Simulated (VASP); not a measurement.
Level of theory: PBE GGA, VASP's PBE PAW potentials (set 64) (plane waves; VASP).

The input files of a VASP run:

INCAR:
```
SYSTEM = Cu16Cl
PREC = Normal
ENCUT = 400
EDIFF = 1E-6
NELM = 100
ALGO = Normal
LREAL = .FALSE.
LASPH = .TRUE.
ISMEAR = 1
SIGMA = 0.1
GGA = PE
LMAXMIX = 4
LWAVE = .FALSE.
LCHARG = .FALSE.
NELMIN = 4
LDIPOL = .TRUE.
IDIPOL = 3
DIPOL = 0.5 0.5 0.5
LVHAR = .TRUE.
LORBIT = 11
```

File POSCAR:
```
Cu16Cl
40.7466820
  0.1260402374   0.0000000000   0.0000000000
  0.0630201064   0.1091540470   0.0000000000
  0.0000000000   0.0000000000   0.4999999988
Cu Cl
16 1
direct
  1.0000000000   0.0000000000   0.3480482546
  0.5001363250   0.9997273500   0.3472989703
  0.9997273500   0.5001363250   0.3472989703
  0.5001363250   0.5001363250   0.3472989703
  0.1668103869   0.1668103869   0.4496661121
  0.6663802261   0.1668103869   0.4496661121
  0.1668103869   0.6663802261   0.4496661121
  0.6666670000   0.6666670000   0.4497275353
  0.8340507627   0.3318974748   0.5518619648
  0.3333330000   0.3333330000   0.5515598569
  0.8340507627   0.8340507627   0.5518619648
  0.3318974748   0.8340507627   0.5518619648
  1.0000000000   0.0000000000   0.6550341343
  0.4998856223   0.0002287554   0.6525344043
  0.0002287554   0.4998856223   0.6525344043
  0.4998856223   0.4998856223   0.6525344043
  1.0000000000   0.0000000000   0.7614528646
```

### KPOINTS
```
Automatic mesh
0
Gamma
6 6 1
0 0 0
```

POTCAR, in this order: Cu Cl (PBE.64 set). Program: vasp_std. Read from the step before: WAVECAR.

What VASP printed:

### OUTCAR
```
 ion  position               nearest neighbor table
   1  0.000  0.000  0.348-   7 2.55   6 2.55   5 2.55   3 2.57   3 2.57   2 2.57   2 2.57   4 2.57
                             4 2.57
   2  0.500  1.000  0.347-   5 2.56   6 2.56   8 2.56   4 2.57   3 2.57   1 2.57   1 2.57   4 2.57
                             3 2.57
   3  1.000  0.500  0.347-   5 2.56   7 2.56   8 2.56   4 2.57   2 2.57   1 2.57   1 2.57   4 2.57
                             2 2.57
   4  0.500  0.500  0.347-   6 2.56   7 2.56   8 2.56   2 2.57   3 2.57   1 2.57   1 2.57   2 2.57
                             3 2.57
   5  0.167  0.167  0.450-   1 2.55  10 2.55  12 2.55   9 2.55   3 2.56   2 2.56   7 2.57   6 2.57
                             8 2.57   8 2.57   7 2.57   6 2.57
   6  0.666  0.167  0.450-   1 2.55  10 2.55   9 2.55  11 2.55   4 2.56   2 2.56   5 2.57   7 2.57
                             8 2.57   8 2.57   5 2.57   7 2.57
   7  0.167  0.666  0.450-   1 2.55  10 2.55  12 2.55  11 2.55   4 2.56   3 2.56   5 2.57   6 2.57
                             8 2.57   8 2.57   5 2.57   6 2.57
   8  0.667  0.667  0.450-  11 2.56   9 2.56  12 2.56   2 2.56   3 2.56   4 2.56   6 2.57   6 2.57
                             7 2.57   7 2.57   5 2.57   5 2.57
   9  0.834  0.332  0.552-  16 2.53  15 2.53   6 2.55   5 2.55  11 2.56  12 2.56   8 2.56  10 2.57
                            10 2.57  13 2.57  11 2.58  12 2.58
  10  0.333  0.333  0.552-  14 2.54  15 2.54  16 2.54   5 2.55   7 2.55   6 2.55  12 2.57  12 2.57
                             9 2.57   9 2.57  11 2.57  11 2.57
  11  0.834  0.834  0.552-  15 2.53  14 2.53   6 2.55   7 2.55   9 2.56  12 2.56   8 2.56  10 2.57
                            10 2.57  13 2.57   9 2.58  12 2.58
  12  0.332  0.834  0.552-  16 2.53  14 2.53   7 2.55   5 2.55  11 2.56   9 2.56   8 2.56  10 2.57
                            10 2.57  13 2.57  11 2.58   9 2.58
  13  0.000  0.000  0.655-  17 2.17  15 2.57  15 2.57  14 2.57  14 2.57  16 2.57  16 2.57   9 2.57
                            12 2.57  11 2.57
  14  0.500  0.000  0.653-  11 2.53  12 2.53  10 2.54  16 2.57  15 2.57  13 2.57  13 2.57  16 2.57
                            15 2.57
  15  0.000  0.500  0.653-  11 2.53   9 2.53  10 2.54  16 2.57  14 2.57  13 2.57  13 2.57  16 2.57
                            14 2.57
  16  0.500  0.500  0.653-  12 2.53   9 2.53  10 2.54  14 2.57  15 2.57  13 2.57  13 2.57  14 2.57
                            15 2.57
  17  0.000  0.000  0.761-  13 2.17
  LATTYP: Found a hexagonal cell.
 ALAT       =     5.1357212032
 C/A-ratio  =     3.9669873317
 Subroutine PRICEL returns:
 Original cell was already a primitive cell.
 Subroutine GETGRP returns: Found  6 space group operations
The static configuration has the point symmetry C_3v.
The dynamic configuration has the point symmetry C_3v.
 Subroutine INISYM returns: Found  6 space group operations
 Subroutine IBZKPT returns following result:
 Found      7 irreducible k-points:

 Following reciprocal coordinates:
            Coordinates               Weight
  0.000000  0.000000  0.000000      1.000000
  0.166667  0.000000  0.000000      6.000000
  0.333333 -0.000000  0.000000      6.000000
  0.500000  0.000000  0.000000      3.000000
  0.333333  0.166667  0.000000      6.000000
  0.500000  0.166667  0.000000     12.000000
 -0.333333  0.333333  0.000000      2.000000
   k-points           NKPTS =      7   k-points in BZ     NKDIM =      7   number of bands    NBANDS=    109
   number of dos      NEDOS =    301   number of ions     NIONS =     17
   total plane-waves  NPLWV =  78400
   dimension x,y,z NGX =    28 NGY =   28 NGZ =  100
   dimension x,y,z NGXF=    56 NGYF=   56 NGZF=  200
   ions per type =              16   1
   PREC   = normal    normal or accurate (medium, high low for compatibility)
   ISTART =      1    job   : 0-new  1-cont  2-samecut
   ICHARG =      0    charge: 1-file 2-atom 10-const
   ISPIN  =      1    spin polarized calculation?
   LNONCOLLINEAR =      F non collinear calculations
   LSORBIT =      F    spin-orbit coupling
   INIWAV =      1    electr: 0-lowe 1-rand  2-diag
   ENCUT  =  400.0 eV  29.40 Ry    5.42 a.u.   8.38  8.38 33.22*2*pi/ulx,y,z
   NELM   =    100;   NELMIN=  4; NELMDL=  0     # of ELM steps
   EDIFF  = 0.1E-05   stopping-criterion for ELM
   LREAL  =      F    real-space projection
   NLSPLINE    = F    spline interpolate recip. space projectors
   LMAXMIX     =    4 max onsite mixed and CHGCAR
   VOSKOWN=      0    Vosko Wilk Nusair interpolation
...
```

**OSZICAR**
```
       N       E                     dE             d eps       ncg     rms          rms(c)
DAV:   1    -0.591136258324E+02   -0.59114E+02   -0.10303E-02  2191   0.202E+00    0.144E-01
DAV:   2    -0.591316288821E+02   -0.18003E-01   -0.22212E-01  1807   0.984E+00    0.637E-01
DAV:   3    -0.591121812030E+02    0.19448E-01   -0.13234E-01  1831   0.749E+00    0.269E-02
DAV:   4    -0.591122600768E+02   -0.78874E-04   -0.35800E-04  1855   0.335E-01    0.144E-02
DAV:   5    -0.591122725692E+02   -0.12492E-04   -0.12338E-04  1815   0.129E-01    0.610E-03
DAV:   6    -0.591122749870E+02   -0.24178E-05   -0.22740E-05  1679   0.515E-02    0.491E-03
DAV:   7    -0.591122749077E+02    0.79308E-07   -0.15821E-06   999   0.246E-02
   1 F= -.59112275E+02 E0= -.59106553E+02  d E =-.171643E-01
```

**OUTCAR**
```
------------------------ aborting loop because EDIFF is reached ----------------------------------------
  FORCE on cell =-STRESS in cart. coord.  units (eV):
  Direction    XX          YY          ZZ          XY          YZ          ZX
  --------------------------------------------------------------------------------------
  Total       -3.6709415     -3.6709414     -0.9488649      0.0000004      0.0000000      0.0000000
  in kB      -12.6384040    -12.6384039     -3.2667743      0.0000014      0.0000000      0.0000000
  external PRESSURE =      -9.5145274 kB  Pullay stress =       0.0000000 kB
  volume of cell :      465.37
      direct lattice vectors                 reciprocal lattice vectors
     5.135721472  0.000000000  0.000000000     0.194714609 -0.112418511  0.000000000
     2.567860233  4.447665241  0.000000000     0.000000000  0.224837065  0.000000000
     0.000000000  0.000000000 20.373340952     0.000000000  0.000000000  0.049083751
 POSITION                                       TOTAL-FORCE (eV/Angst)
 -----------------------------------------------------------------------------------
      0.00000      0.00000      7.09091        -0.000000      0.000000     -0.004059
      5.13572      4.44645      7.07564        -0.000000      0.003367      0.009148
      6.41860      2.22444      7.07564         0.002916     -0.001684      0.009148
      3.85284      2.22444      7.07564        -0.002916     -0.001684      0.009148
      1.28504      0.74192      9.16120         0.005507      0.003179     -0.007192
      3.85069      0.74192      9.16120        -0.005507      0.003179     -0.007192
      2.56786      2.96384      9.16120         0.000000     -0.006359     -0.007192
      5.13572      2.96511      9.16245        -0.000000     -0.000000     -0.026041
      5.13572      1.47617     11.24327         0.000000     -0.001919     -0.006391
      2.56786      1.48255     11.23712        -0.000000     -0.000000      0.021764
      6.42518      3.70958     11.24327         0.001662      0.000960     -0.006391
      3.84626      3.70958     11.24327        -0.001662      0.000960     -0.006391
      0.00000      0.00000     13.34523        -0.000000      0.000000      0.002223
      2.56786      0.00102     13.29431         0.000000     -0.008810      0.005616
      1.28481      2.22332     13.29431        -0.007630      0.004405      0.005616
      3.85091      2.22332     13.29431         0.007630      0.004405      0.005616
      0.00000      0.00000     15.51334        -0.000000     -0.000000      0.002568
 -----------------------------------------------------------------------------------
    total drift:                                0.000017      0.000010     -0.012161
  FREE ENERGIE OF THE ION-ELECTRON SYSTEM (eV)
  ---------------------------------------------------
  free  energy   TOTEN  =       -59.1122749077 eV

  energy  without entropy=      -59.0951105861  energy(sigma->0) =      -59.10655347

 total charge

# of ion       s       p       d       tot
------------------------------------------
    1        0.446   0.289   9.186   9.921
    2        0.449   0.286   9.184   9.919
    3        0.449   0.286   9.184   9.919
    4        0.449   0.286   9.184   9.919
    5        0.442   0.374   9.176   9.992
    6        0.442   0.374   9.176   9.992
    7        0.442   0.374   9.176   9.992
    8        0.440   0.372   9.176   9.988
    9        0.438   0.380   9.175   9.994
   10        0.441   0.378   9.178   9.997
   11        0.438   0.380   9.175   9.994
   12        0.438   0.380   9.175   9.994
   13        0.437   0.397   9.167  10.000
   14        0.436   0.275   9.211   9.921
   15        0.436   0.275   9.211   9.921
   16        0.436   0.275   9.211   9.921
   17        1.607   3.446   0.000   5.053
--------------------------------------------------
tot          8.668   8.826 146.941 164.435
```
(Selected blocks of OUTCAR.)

The cell is a thin slab with vacuum, built from Cu (fcc): (111) face, Cl adsorbed on top of a Cu atom. Symmetry holds it there: the stable sites for Cl on this face are the threefold hollows.
